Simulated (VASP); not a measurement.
Given:

```yaml
crystal:
  lattice:
    - [0.00000, 3.10634, 3.10634]
    - [3.10634, 0.00000, 3.10634]
    - [3.10634, 3.10634, 0.00000]
  atoms:
    - { symbol: Pb, position: [0.00000, 0.00000, 0.00000] }
    - { symbol: Se, position: [0.50000, 0.50000, 0.50000] }
```

The numbers are results of PBE GGA, VASP's PBE PAW potentials (set 64) (plane waves; VASP), not measurements. Numerical set-up: 480 eV cut-off, 8×8×8 Γ-centred mesh, Gaussian smearing of 0.050 eV, potentials Pb_d Se. Spin–orbit coupling is left out; in PbSe it changes the gap strongly, so the gaps below and their trend hold only without it.

Each relaxation starts from this cell; other phases were not tried.

Problem. The cell is relaxed at 2 GPa. What happens?

Solution. The volume per atom goes from 29.97 to 28.88 Å³ (-3.6 %), and the cell becomes a = b = c = 6.1363 Å, α = β = γ = 90.00°, space group Fm-3m. The gap on the mesh goes from 0.43 to 0.32 eV.

Problem. The cell is relaxed at 5 GPa. What happens?

Solution. The volume per atom goes from 29.97 to 27.51 Å³ (-8.2 %), and the cell becomes a = 6.0373 Å, b = 6.0373 Å, c = 6.0373 Å, α = 90.00°, β = 90.00°, γ = 90.00°, space group Fm-3m. The gap on the mesh goes from 0.43 to 0.14 eV.

Failed runs are left out, and for metals the shear rows, which the mesh's noise covers.

The compound is PbSe in the rock salt structure.
